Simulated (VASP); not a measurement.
A VASP calculation is set up with these files.

### POSCAR
```
Sn
1
    0.0000000000     3.2948956935     3.2948956935
    3.2948956935     0.0000000000     3.2948956935
    3.2948956935     3.2948956935     0.0000000000
Sn
2
Direct
  0.0000000000   0.0000000000   0.0000000000
  0.2500000000   0.2500000000   0.2500000000
```

### INCAR
```
SYSTEM  =  Sn
PREC  =  Accurate; ENCUT  =  520; LREAL  =  .False.
LASPH  =  .True.
EDIFF  =  1E-7; NELM  =  100; ALGO  =  Normal
LMAXMIX  =  4
ISMEAR  =  -5
GGA  =  MK; LUSE_VDW  =  .True.; AGGAC  =  0.0
PARAM1  =  0.1234; PARAM2  =  1.0
ISIF  =  2
LWAVE  =  .False.; LCHARG  =  .True.; LORBIT  =  11
NEDOS  =  601
```

File KPOINTS:
```
Automatic mesh
0
Gamma
11 11 11
0 0 0
```

POTCAR, in this order: Sn_d (PBE.64 set). Program: vasp_std.

Q: Write an equivalent input for Quantum ESPRESSO's pw.x.

A: One equivalent input (not run):
```
&CONTROL
  calculation = 'scf'
  pseudo_dir = './pseudo'
  outdir = './out'
  tprnfor = .true.
  tstress = .true.
/
&SYSTEM
  ibrav = 0
  nat = 2
  ntyp = 1
  ecutwfc = 72
  occupations = 'tetrahedra'
  input_dft = 'vdw-df-ob86'
/
&ELECTRONS
  conv_thr = 7.3e-09
  electron_maxstep = 100
/
ATOMIC_SPECIES
  Sn 118.710 Sn.upf
CELL_PARAMETERS angstrom
     0.0000000    3.2948957    3.2948957
     3.2948957    0.0000000    3.2948957
     3.2948957    3.2948957    0.0000000
ATOMIC_POSITIONS crystal
  Sn   0.0000000  0.0000000  0.0000000
  Sn   0.2500000  0.2500000  0.2500000
K_POINTS automatic
  11 11 11 0 0 0
```
The two are equivalent in intent, not identical: the potentials are each code's own (VASP's PAW set, PseudoDojo norm-conserving files in pw.x), so ENCUT and ecutwfc are chosen apart and not converted; conv_thr bounds pw.x's estimated SCF error, while EDIFF bounds the energy change between steps.

The compound is Sn in the diamond structure, grey tin, stable below 13 °C. It was relaxed first.
